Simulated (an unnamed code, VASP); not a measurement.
# Ti4H (H/Ti(0001)): VASP beside the unnamed code, part 3 of 3

One calculation is typed for both programs; each brings its own data sets. How far apart do they land? The structure shown is the end of the unnamed-code relaxation below.

VASP 6.6.1 and the unnamed code.

So far. Step 7 (Differences): The forces differ by 4.3 meV/Å r.m.s., which is 1.8 % of the r.m.s. force of 0.240 eV/Å (both taken over all components). Where the cell holds vacuum, a pressure given here is an average over it and none of the material.

### Step 9. VASP: single point, PBE, pair 3

Level of this step: PBE; plane waves and PAW (Ti_sv, H) (VASP).

The same cell, functional, mesh and smearing now go to VASP, with its own data sets.

Input file INCAR:

```
SYSTEM = Ti8H
PREC = Accurate
ENCUT = 400
EDIFF = 1E-06
NELM = 120
ISMEAR = -1
SIGMA = 0.1
LREAL = .FALSE.
ALGO = Normal
GGA = PE
NBANDS = 120
LASPH = .TRUE.
LORBIT = 11
LWAVE = .FALSE.
LCHARG = .FALSE.
ISIF = 2
LDIPOL = .TRUE.
IDIPOL = 3
DIPOL = 0.5 0.5 0.503
LVHAR = .TRUE.
GGA_COMPAT = .FALSE.
NELMDL = -8
KPAR = 4
```

Input file POSCAR:

```
Ti8H
1.0
    5.9000000000      0.0000000000      0.0000000000
    2.9500000000      5.1095498824      0.0000000000
    0.0000000000      0.0000000000     25.9053905263
Ti H
16 2
Direct
    0.3333333334      0.3333333333      0.3474180399
    0.0000000001      0.0000000000      0.4378355148
    0.3340440748      0.3319118505      0.5307011407
    0.9987159328      0.0025681346      0.6162002729
    0.3333333334      0.8333333333      0.3474180399
    0.0000000001      0.5000000000      0.4378355148
    0.3329121884      0.8341756233      0.5304403899
    0.0024423242      0.4951153518      0.6144588100
    0.8333333334      0.3333333333      0.3474180399
    0.5000000000      0.0000000000      0.4378355148
    0.8340440748      0.3319118505      0.5307011407
    0.4987159328      0.0025681346      0.6162002729
    0.8333333334      0.8333333333      0.3474180399
    0.5000000000      0.5000000000      0.4378355148
    0.8329121884      0.8341756233      0.5304403899
    0.5024423242      0.4951153518      0.6144588100
    0.1666268440      0.1667463121      0.6560283916
    0.6666268440      0.1667463121      0.6560283916
```

Input file KPOINTS:

```
Automatic mesh
0
Gamma
6 6 1
0 0 0
```

The projector-augmented-wave data sets are Ti_sv and H (PBE family, release 64).

Run with:

```sh
$ mpirun -np 4 vasp_std
```

Numbers of over 12 decimals in the logs are rounded to 6 here.

Output:

```text
[banner, memory and clock lines left out]
running    4 mpi-ranks, on    1 nodes
[...]
[... a notice as in an earlier step ...]

 LDA part: xc-table for (Slater+PW92), standard interpolation
 POSCAR, INCAR and KPOINTS ok, starting setup
[...]
entering main loop
       N       E                     dE             d eps       ncg     rms          rms(c)
DAV:   1     0.229050837715E+04    0.22905E+04   -0.94603E+04  3688   0.139E+03
DAV:   2     0.201325716366E+03   -0.20892E+04   -0.20427E+04  3256   0.493E+02
DAV:   3    -0.791952556894E+02   -0.28052E+03   -0.27197E+03  4912   0.163E+02
DAV:   4    -0.142089203084E+03   -0.62894E+02   -0.61989E+02  4496   0.606E+01
[...]
DAV:  43    -0.127052508542E+03   -0.23774E-05   -0.31868E-07  1936   0.194E-03    0.229E-03
DAV:  44    -0.127052509605E+03   -0.10625E-05   -0.19794E-07  1872   0.201E-03    0.145E-03
DAV:  45    -0.127052509869E+03   -0.26430E-06   -0.10022E-07  1848   0.128E-03
   1 F= -.12705251E+03 E0= -.12657893E+03  d E =-.947168E+00
```

OUTCAR, selected parts (step 9):

```text
  Total       -7.7191467     -8.0655163     -7.2187803      0.0000000      0.0066594      0.0000000
  in kB      -15.8363495    -16.5469500    -14.8098142      0.0000000      0.0136622      0.0000000
  external PRESSURE =     -15.7310379 kB  Pullay stress =       0.0000000 kB

 POSITION                                       TOTAL-FORCE (eV/Angst)
 -----------------------------------------------------------------------------------
      2.95000      1.70318      9.00000         0.000000      0.009735      0.614542
      0.00000      0.00000     11.34230         0.000000      0.009871     -0.592927
      2.95000      1.69592     13.74802         0.000000     -0.001759     -0.018705
      5.90000      0.01312     15.96291        -0.000000     -0.012118      0.007363
      4.42500      4.25796      9.00000        -0.000000     -0.010165      0.598570
      1.47500      2.55477     11.34230        -0.000000     -0.009152     -0.606924
      4.42500      4.26226     13.74127         0.000000      0.000866     -0.014511
      1.47500      2.52982     15.91780         0.000000      0.010113     -0.003731
      5.90000      1.70318      9.00000         0.000000      0.009735      0.614542
      2.95000      0.00000     11.34230         0.000000      0.009871     -0.592927
      5.90000      1.69592     13.74802         0.000000     -0.001759     -0.018705
      2.95000      0.01312     15.96291        -0.000000     -0.012118      0.007363
      7.37500      4.25796      9.00000        -0.000000     -0.010165      0.598570
      4.42500      2.55477     11.34230        -0.000000     -0.009152     -0.606924
[...]
-----------------------------------------------------------------------------------
    total drift:                               -0.000015     -0.000250     -0.001804

  FREE ENERGIE OF THE ION-ELECTRON SYSTEM (eV)
  ---------------------------------------------------
  free  energy   TOTEN  =      -127.0525098691 eV

  energy  without entropy=     -126.1053423190  energy(sigma->0) =     -126.57892609

[... 1 part as in an earlier step ...]

[... 2 further parts left out ...]
[key lines of the parts left out:]
E-fermi :   0.3211
```

### Step 10. Side by side

The two programs side by side:

| quantity | unnamed code | VASP | difference |
| --- | --- | --- | --- |
| work function, lower of the two faces (eV) | 4.29 | 4.29 | 0.00 |
| work function, higher of the two faces (eV) | 4.41 | 4.41 | 0.00 |

Forces on 10 of the 18 atoms, those with the largest forces and the largest differences (eV/Å; atoms numbered as in POSCAR):

| atom | unnamed code x, y, z | VASP x, y, z |
| --- | --- | --- |
| Ti1 | 0.000, 0.010, 0.608 | 0.000, 0.010, 0.615 |
| Ti4 | 0.000, -0.005, 0.017 | 0.000, -0.012, 0.007 |
| Ti5 | 0.000, -0.010, 0.592 | 0.000, -0.010, 0.599 |
| Ti6 | 0.000, -0.009, -0.608 | 0.000, -0.009, -0.607 |
| Ti9 | 0.000, 0.010, 0.608 | 0.000, 0.010, 0.615 |
| Ti10 | 0.000, 0.010, -0.594 | 0.000, 0.010, -0.593 |
| Ti13 | 0.000, -0.010, 0.592 | 0.000, -0.010, 0.599 |
| Ti14 | 0.000, -0.009, -0.608 | 0.000, -0.009, -0.607 |
| H17 | 0.000, 0.003, 0.002 | 0.000, 0.003, 0.016 |
| H18 | 0.000, 0.003, 0.002 | 0.000, 0.003, 0.016 |

The forces differ by 4.9 meV/Å r.m.s., which is 2.1 % of the r.m.s. force of 0.232 eV/Å (both taken over all components). Where the cell holds vacuum, a pressure given here is an average over it and none of the material.

### Step 11. Results

| Quantity | Value |
| --- | --- |
| r.m.s. force difference (single point, PBE, pair 1) | 2.6 % of the r.m.s. force |
| r.m.s. force difference (single point, PBE, pair 2) | 1.8 % of the r.m.s. force |
| r.m.s. force difference (single point, PBE, pair 3) | 2.1 % of the r.m.s. force |

The r.m.s. force difference is 2.6 % of the r.m.s. force (single point, PBE, pair 1), within the 3 % picked in this series as the mark of a large difference. 5 further pairs of this series are not shown here. Such differences can come from data sets, numerical settings and the points named under the comparisons, not from the functional's error against experiment.

[Lines on the potential files, build, host, timing and source positions are cut from VASP's logs without a mark.]

[Logs are printed without paths, hosts, clocks, repeated set-up lines and the standing remarks that a program may print on its own settings, such as how far it seeks lower states.]

[Hosts, paths, dates, database ids (printed as entryN), source tags and the programs' standing remarks are cut or masked in the printed files.]

[VASP runs that did not converge can be left out without a line of their own.]
